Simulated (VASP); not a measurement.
```yaml
crystal:
  lattice:
    - [2.06047, -3.61002, 0.00000]
    - [2.06047, 3.61002, 0.00000]
    - [0.00000, 0.00000, 5.90046]
  atoms:
    - { symbol: Mn, position: [0.00000, 0.00000, 0.50000], spin: 3.6 }
    - { symbol: Mn, position: [0.00000, 0.00000, 0.00000], spin: 3.6 }
    - { symbol: Sb, position: [0.33333, 0.66667, 0.25000] }
    - { symbol: Sb, position: [0.67695, 0.34362, 0.75000] }
```

The base run (VASP): PBE GGA, plane waves, VASP's PBE PAW potentials (set 64). Run with 400 eV cut-off, 8×8×5 Γ-centred mesh, first-order Methfessel-Paxton smearing of 0.10 eV, potentials Mn_pv Sb.

One setting is varied; ΔE counts from the most expensive setting. The base run took about 3 core-minutes. The timings are rough (shared machines, no repeats); factors under 2 mean little.

Pressures at a finite cut-off, here 400 eV, hold a Pulay part, which wasn't tested here.

```csv
setting,cost over the base run,electronic steps,ΔE (meV/atom),pressure (GPa)
KPOINTS 2×2×1 Γ-centred mesh,about 1/10,17,-117.7,-7.91
KPOINTS 1×1×1 Γ-centred mesh,about 1/8,24,2316.9,-10.14
KPOINTS 5×5×3 Γ-centred mesh,about 1/5,16,-2.0,-3.34
KPOINTS 7×7×4 Γ-centred mesh,within a factor of 2,16,-1.2,-4.62
base run,reference,16,0.6,-3.80
KPOINTS 9×9×6 Γ-centred mesh,within a factor of 2,16,0.0,-4.73
```

Left out are runs that failed, have no time on record or changed the cell.

The compound is MnSb in the NiAs type structure. The cell was not relaxed at this level, it is distorted from the ideal structure.
